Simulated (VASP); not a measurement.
Level of theory: r2SCAN meta-GGA, VASP's PBE PAW potentials (set 64) (plane waves; VASP).

VASP ran on this input.

**INCAR**
```
# general
SYSTEM   =  Li2ZrN2
PREC     =  Accurate
ENCUT    =  520
LREAL    =  .False.
LASPH    =  .True.

# electronic loop
EDIFF    =  1E-6
NELM     =  100
ALGO     =  Normal
LMAXMIX  =  4
LMIXTAU  =  .True.

# smearing
ISMEAR   =  0
SIGMA    =  0.05

# functional
METAGGA  =  R2SCAN

# ions
IBRION   =  2
NSW      =  60
ISIF     =  3
EDIFFG   =  -0.02

# output
LWAVE    =  .False.
LCHARG   =  .False.
```

### POSCAR
```
Li2ZrN2
1
    3.2617364254     0.0000000000     0.0000000000
   -1.6308682127     2.8247468594    -0.0000000000
    0.0000000000    -0.0000000000     5.4147018381
Li Zr N
2 1 2
Direct
  0.6666670000   0.3333330000   0.3833926072
  0.3333330000   0.6666670000   0.6166073928
  0.0000000000   0.0000000000   0.0000000000
  0.6666670000   0.3333330000   0.7774557262
  0.3333330000   0.6666670000   0.2225442738
```

KPOINTS:
```
kpoints
0
gamma
  7 7 4
0 0 0
```

POTCAR, in this order: Li_sv Zr_sv N (PBE.64 set). Program: vasp_std.

Output of the run:

File OUTCAR:
```
 ion  position               nearest neighbor table
   1  0.667  0.333  0.383-   5 2.07   5 2.07   5 2.07   4 2.13   2 2.27   2 2.27   2 2.27   3 2.80
                             3 2.80   3 2.80
   2  0.333  0.667  0.617-   4 2.07   4 2.07   4 2.07   5 2.13   1 2.27   1 2.27   1 2.27   3 2.80
                             3 2.80   3 2.80
   3  0.000  0.000  0.000-   4 2.24   5 2.24   4 2.24   5 2.24   4 2.24   5 2.24   1 2.80   2 2.80
                             2 2.80   1 2.80   1 2.80   2 2.80
   4  0.667  0.333  0.777-   2 2.07   2 2.07   2 2.07   1 2.13   3 2.24   3 2.24   3 2.24
   5  0.333  0.667  0.223-   1 2.07   1 2.07   1 2.07   2 2.13   3 2.24   3 2.24   3 2.24
  LATTYP: Found a hexagonal cell.
 ALAT       =     3.2617364254
 C/A-ratio  =     1.6600672562
 Subroutine PRICEL returns:
 Original cell was already a primitive cell.
 Subroutine GETGRP returns: Found 12 space group operations
The static configuration has the point symmetry D_3d.
The dynamic configuration has the point symmetry D_3d.
 Subroutine INISYM returns: Found 12 space group operations
 Subroutine IBZKPT returns following result:
 Found     28 irreducible k-points:

 Following reciprocal coordinates:
            Coordinates               Weight
  0.000000  0.000000  0.000000      1.000000
  0.142857  0.000000  0.000000      6.000000
  0.285714  0.000000  0.000000      6.000000
  0.428571  0.000000  0.000000      6.000000
  0.142857  0.142857  0.000000      6.000000
  0.285714  0.142857  0.000000     12.000000
  0.428571  0.142857  0.000000      6.000000
  0.285714  0.285714  0.000000      6.000000
  0.000000  0.000000  0.250000      2.000000
  0.142857  0.000000  0.250000      6.000000
  0.000000  0.142857  0.250000      6.000000
  0.285714  0.000000  0.250000      6.000000
  0.000000  0.285714  0.250000      6.000000
  0.428571  0.000000  0.250000      6.000000
  0.000000  0.428571  0.250000      6.000000
  0.142857  0.142857  0.250000     12.000000
  0.285714  0.142857  0.250000     12.000000
...
```

OSZICAR:
```
       N       E                     dE             d eps       ncg     rms          rms(c)
DAV:   1     0.210848347391E+03    0.21085E+03   -0.15835E+04  1008   0.173E+03
DAV:   2    -0.498969343236E+02   -0.26075E+03   -0.25489E+03  1328   0.438E+02
DAV:   3    -0.681338612076E+02   -0.18237E+02   -0.18184E+02  1628   0.971E+01
DAV:   4    -0.693449301911E+02   -0.12111E+01   -0.12085E+01  1496   0.228E+01
DAV:   5    -0.693743943085E+02   -0.29464E-01   -0.29458E-01  1528   0.309E+00    0.262E+01
DAV:   6    -0.546666085895E+02    0.14708E+02   -0.36849E+01  1160   0.389E+01    0.989E+00
DAV:   7    -0.515835473638E+02    0.30831E+01   -0.21545E+00  1206   0.113E+01    0.396E+00
DAV:   8    -0.527709274786E+02   -0.11874E+01   -0.21587E+00  1092   0.105E+01    0.219E+00
DAV:   9    -0.524419492094E+02    0.32898E+00   -0.76104E-01  1064   0.859E+00    0.758E-01
DAV:  10    -0.525591015011E+02   -0.11715E+00   -0.29400E-01  1102   0.448E+00    0.484E-01
DAV:  11    -0.525030830610E+02    0.56018E-01   -0.23794E-02  1118   0.179E+00    0.500E-01
DAV:  12    -0.525772724572E+02   -0.74189E-01   -0.54619E-02  1026   0.204E+00    0.153E-01
DAV:  13    -0.525558477829E+02    0.21425E-01   -0.16103E-02  1046   0.134E+00    0.264E-01
DAV:  14    -0.525761486963E+02   -0.20301E-01   -0.77326E-03  1024   0.903E-01    0.852E-02
DAV:  15    -0.525756693135E+02    0.47938E-03   -0.76376E-04  1164   0.245E-01    0.472E-02
DAV:  16    -0.525782466648E+02   -0.25774E-02   -0.15191E-03  1020   0.472E-01    0.113E-02
DAV:  17    -0.525784413643E+02   -0.19470E-03   -0.46352E-05  1330   0.795E-02    0.392E-03
DAV:  18    -0.525784241694E+02    0.17195E-04   -0.19503E-06  1080   0.145E-02    0.390E-03
DAV:  19    -0.525784467365E+02   -0.22567E-04   -0.15412E-06   634   0.111E-02    0.200E-03
DAV:  20    -0.525784396494E+02    0.70871E-05   -0.10480E-06   678   0.109E-02    0.156E-03
DAV:  21    -0.525784442286E+02   -0.45792E-05   -0.21777E-07   526   0.521E-03    0.717E-04
DAV:  22    -0.525784423365E+02    0.18922E-05   -0.74921E-08   518   0.324E-03    0.583E-04
DAV:  23    -0.525784425911E+02   -0.25458E-06   -0.17920E-07   514   0.410E-03
   1 F= -.52578443E+02 E0= -.52578443E+02  d E =-.525784E+02
       N       E                     dE             d eps       ncg     rms          rms(c)
DAV:   1    -0.526389662450E+02   -0.60524E-01   -0.33669E+00  1050   0.182E+01    0.327E+00
DAV:   2    -0.525882987681E+02    0.50667E-01   -0.26358E-01  1292   0.424E+00    0.142E+00
DAV:   3    -0.525481224913E+02    0.40176E-01   -0.10296E-01  1340   0.296E+00    0.377E-01
DAV:   4    -0.525721751225E+02   -0.24053E-01   -0.44853E-02  1156   0.196E+00    0.245E-01
DAV:   5    -0.525797941433E+02   -0.76190E-02   -0.65310E-03  1090   0.596E-01    0.185E-01
DAV:   6    -0.525779535260E+02    0.18406E-02   -0.65611E-03  1258   0.543E-01    0.115E-01
DAV:   7    -0.525798279189E+02   -0.18744E-02   -0.32013E-03  1162   0.398E-01    0.342E-02
DAV:   8    -0.525803493674E+02   -0.52145E-03   -0.38401E-04  1038   0.207E-01    0.176E-02
DAV:   9    -0.525804846512E+02   -0.13528E-03   -0.44602E-05  1100   0.709E-02    0.927E-03
DAV:  10    -0.525804753291E+02    0.93221E-05   -0.53342E-06  1226   0.275E-02    0.556E-03
DAV:  11    -0.525804969090E+02   -0.21580E-04   -0.32949E-06   882   0.203E-02    0.114E-03
DAV:  12    -0.525804924834E+02    0.44255E-05   -0.27757E-07   552   0.660E-03    0.138E-03
DAV:  13    -0.525804947530E+02   -0.22695E-05   -0.59956E-07   536   0.865E-03    0.105E-03
DAV:  14    -0.525804940478E+02    0.70519E-06   -0.11390E-07   528   0.326E-03
   2 F= -.52580494E+02 E0= -.52580494E+02  d E =-.205146E-02
       N       E                     dE             d eps       ncg     rms          rms(c)
DAV:   1    -0.525989815483E+02   -0.18487E-01   -0.70934E-01  1052   0.832E+00    0.152E+00
DAV:   2    -0.525870189316E+02    0.11963E-01   -0.54130E-02  1288   0.195E+00    0.638E-01
DAV:   3    -0.525820862821E+02    0.49326E-02   -0.19979E-02  1338   0.128E+00    0.179E-01
DAV:   4    -0.525835502719E+02   -0.14640E-02   -0.75225E-03  1170   0.809E-01    0.112E-01
DAV:   5    -0.525855997630E+02   -0.20495E-02   -0.21087E-03  1024   0.365E-01    0.864E-02
DAV:   6    -0.525851219914E+02    0.47777E-03   -0.92512E-04  1444   0.201E-01    0.529E-02
DAV:   7    -0.525856971521E+02   -0.57516E-03   -0.91591E-04  1062   0.230E-01    0.146E-02
DAV:   8    -0.525857572138E+02   -0.60062E-04   -0.75858E-05  1014   0.871E-02    0.641E-03
DAV:   9    -0.525857533502E+02    0.38636E-05   -0.68145E-06  1142   0.250E-02    0.323E-03
DAV:  10    -0.525857553165E+02   -0.19663E-05   -0.68556E-07   618   0.103E-02    0.190E-03
DAV:  11    -0.525857496080E+02    0.57085E-05   -0.49463E-07   542   0.793E-03    0.723E-04
DAV:  12    -0.525857518757E+02   -0.22677E-05   -0.11820E-07   526   0.394E-03    0.802E-04
DAV:  13    -0.525857517117E+02    0.16396E-06   -0.10471E-07   522   0.305E-03
   3 F= -.52585752E+02 E0= -.52585752E+02  d E =-.730912E-02
       N       E                     dE             d eps       ncg     rms          rms(c)
DAV:   1    -0.525857697542E+02   -0.17879E-04   -0.70026E-04  1048   0.262E-01    0.480E-02
DAV:   2    -0.525857526454E+02    0.17109E-04   -0.53647E-05  1276   0.614E-02    0.203E-02
DAV:   3    -0.525857406620E+02    0.11983E-04   -0.19912E-05  1330   0.408E-02    0.556E-03
DAV:   4    -0.525857511270E+02   -0.10465E-04   -0.76913E-06  1174   0.261E-02    0.349E-03
DAV:   5    -0.525857494299E+02    0.16971E-05   -0.16596E-06   638   0.105E-02    0.264E-03
DAV:   6    -0.525857487116E+02    0.71830E-06   -0.10895E-06   518   0.695E-03
   4 F= -.52585749E+02 E0= -.52585749E+02  d E =-.730612E-02
       N       E                     dE             d eps       ncg     rms          rms(c)
DAV:   1    -0.525858160341E+02   -0.66604E-04   -0.20186E-02  1008   0.146E+00    0.270E-02
DAV:   2    -0.525858189701E+02   -0.29360E-05   -0.25248E-04  1234   0.130E-01    0.158E-02
DAV:   3    -0.525858225317E+02   -0.35617E-05   -0.20789E-05  1216   0.524E-02    0.817E-03
DAV:   4    -0.525858227527E+02   -0.22099E-06   -0.10935E-05  1034   0.383E-02    0.477E-03
DAV:   5    -0.525858196172E+02    0.31356E-05   -0.14565E-05  1018   0.436E-02    0.215E-03
DAV:   6    -0.525858271511E+02   -0.75339E-05   -0.52931E-06  1018   0.263E-02    0.690E-04
DAV:   7    -0.525858274644E+02   -0.31331E-06   -0.13177E-07   526   0.354E-03
   5 F= -.52585827E+02 E0= -.52585827E+02  d E =-.787528E-04
```

File OUTCAR:
```
------------------------ aborting loop because EDIFF is reached ----------------------------------------
  FORCE on cell =-STRESS in cart. coord.  units (eV):
  Direction    XX          YY          ZZ          XY          YZ          ZX
  --------------------------------------------------------------------------------------
  Total        0.0002212      0.0002212     -0.0180663     -0.0000000      0.0000000      0.0000000
  in kB        0.0070059      0.0070059     -0.5722229     -0.0000000      0.0000000      0.0000000
  external PRESSURE =      -0.1860703 kB  Pullay stress =       0.0000000 kB
  volume of cell :       50.58
      direct lattice vectors                 reciprocal lattice vectors
     3.279051111 -0.000000000 -0.000000000     0.304966274  0.176072344  0.000000000
    -1.639525555  2.839741821 -0.000000000     0.000000000  0.352144689 -0.000000000
    -0.000000000  0.000000000  5.432347358     0.000000000  0.000000000  0.184082485
 POSITION                                       TOTAL-FORCE (eV/Angst)
 -----------------------------------------------------------------------------------
      1.63953      0.94658      2.08484        -0.000000     -0.000000      0.015408
     -0.00000      1.89316      3.34750        -0.000000      0.000000     -0.015408
      1.63953      2.83974     -0.00000        -0.000000     -0.000000     -0.000000
      1.63953      0.94658      4.21950         0.000000     -0.000000      0.001539
     -0.00000      1.89316      1.21285        -0.000000      0.000000     -0.001539
 -----------------------------------------------------------------------------------
    total drift:                                0.000000     -0.000000     -0.000000
  FREE ENERGIE OF THE ION-ELECTRON SYSTEM (eV)
  ---------------------------------------------------
  free  energy   TOTEN  =       -52.5858274644 eV

  energy  without entropy=      -52.5858274644  energy(sigma->0) =      -52.58582746

 reached required accuracy - stopping structural energy minimisation
```
(Selected blocks of OUTCAR.)

File CONTCAR:
```
Li2ZrN2
   1.00000000000000
     3.2790511107280107   -0.0000000000000000   -0.0000000000000000
    -1.6395255553640053    2.8397418208079985   -0.0000000000000000
    -0.0000000000000000    0.0000000000000000    5.4323473576913806
  Li              Zr              N
     2     1     2
Direct
     0.6666669999999968    0.3333330000000032    0.3837830871563268
     0.3333330000000032    0.6666669999999968    0.6162169128436732
     1.0000000000000000    1.0000000000000000    0.0000000000000000
     0.6666669999999968    0.3333330000000032    0.7767352000769406
     0.3333330000000032    0.6666669999999968    0.2232647999230593
```

The structure comes from a computed database's Li2ZrN2 entry (P-3m1); how it stands against other phases isn't given here. This run relaxes it. Symmetry was kept, so distortions that lower it aren't found. The start is the result of an earlier pass.
